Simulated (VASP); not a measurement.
```yaml
crystal:
  lattice:
    - [0.00000, 3.06297, 3.06297]
    - [3.06297, 0.00000, 3.06297]
    - [3.06297, 3.06297, 0.00000]
  atoms:
    - { symbol: Cd, position: [0.00000, 0.00000, 0.00000] }
    - { symbol: Se, position: [0.25000, 0.25000, 0.25000] }
```

Level of theory: r2SCAN meta-GGA, VASP's PBE PAW potentials (set 64) (plane waves; VASP). Settings: 480 eV cut-off, 10×10×10 Γ-centred mesh, Gaussian smearing of 0.050 eV, potentials Cd Se.

Each row applies one change to this cell, which was relaxed at other settings and keeps the small stress of the first row; at a fixed cut-off the stress holds a Pulay part, so it need not integrate to ΔE exactly. Stress is in GPa, positive when the cell is compressed; gaps are those on the k-mesh, and 0.00 means metallic.

```
change                                    ΔE (meV/atom)    σxx    σyy    σzz  largest shear component, with its sign (GPa)  gap (eV)
----------------------------------------  -------------  -----  -----  -----  --------------------------------------------  --------
none                                                0.0   0.41   0.41   0.41                                          0.00      1.04
biaxial strain of +0.5 % in the xy plane           -0.3  -0.14  -0.14  -0.05                                          0.00      1.01
biaxial strain of -0.5 % in the xy plane            1.3   0.99   0.99   0.91                                          0.00      1.06
biaxial strain of +1.0 % in the xy plane            0.4  -0.67  -0.67  -0.50                                          0.00      0.97
biaxial strain of -1.0 % in the xy plane            3.7   1.59   1.59   1.43                                          0.00      1.07
biaxial strain of +1.5 % in the xy plane            2.0  -1.17  -1.17  -0.91                                          0.00      0.94
biaxial strain of -1.5 % in the xy plane            7.1   2.22   2.22   1.99                                          0.00      1.09
biaxial strain of +2.0 % in the xy plane            4.5  -1.66  -1.66  -1.30                                          0.00      0.91
biaxial strain of -2.0 % in the xy plane           11.6   2.88   2.88   2.57                                          0.00      1.11
biaxial strain of +2.5 % in the xy plane            7.9  -2.12  -2.12  -1.67                                          0.00      0.88
biaxial strain of -2.5 % in the xy plane           17.3   3.56   3.56   3.20                                          0.00      1.12
biaxial strain of +3.0 % in the xy plane           12.2  -2.56  -2.56  -2.02                                          0.00      0.85
biaxial strain of -3.0 % in the xy plane           24.2   4.28   4.28   3.85                                          0.00      1.14
```

Failed runs are left out, and for metals the shear rows, which the mesh's noise covers.

The compound is CdSe in the zinc blende structure, whereas wurtzite is the usual form.
